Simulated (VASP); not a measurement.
Consider the following.

```
FeRh
1.0
    2.99300     0.00000     0.00000
    0.00000     2.99300     0.00000
    0.00000     0.00000     2.99300
Rh Fe
1 1
Direct
  0.50000   0.50000   0.50000
  0.00000   0.00000   0.00000
```
Starting moments (μB, in the order of the record's atoms Rh Fe): 0.0 4.0.

All values below come from SCAN meta-GGA, VASP's PBE PAW potentials (set 64) (plane waves; VASP). Numerical set-up: 400 eV cut-off, 11×11×11 Γ-centred mesh, first-order Methfessel-Paxton smearing of 0.10 eV, potentials Rh_pv Fe.

Problem. The ions, cell shape and volume are relaxed. Predict the relaxed structure.

Solution. 
```
FeRh
1.0
    2.97680     0.00000     0.00000
    0.00000     2.97680     0.00000
    0.00000     0.00000     2.97680
Rh Fe
1 1
Direct
  0.50000   0.50000   0.50000
  0.00000   0.00000   0.00000
```
Space group Pm-3m (221), at a tolerance of 0.03 Å. The cell ends with 4.36 μB, on the sites 1.06 3.36 μB.

Problem. How do energy and volume change from the first to the last step?

Solution. The energy (σ→0) changes by -1.6 meV/atom and the volume by -1.6 %, in 4 ionic steps.

The structure comes from a measured FeRh entry (Pm-3m) of the Crystallography Open Database, whose conditions weren't checked. This run relaxes it in the ferromagnetic order. FeRh is antiferromagnetic at low temperature, an order that this two-atom cell can't hold. Symmetry was kept, so distortions that lower it aren't found.
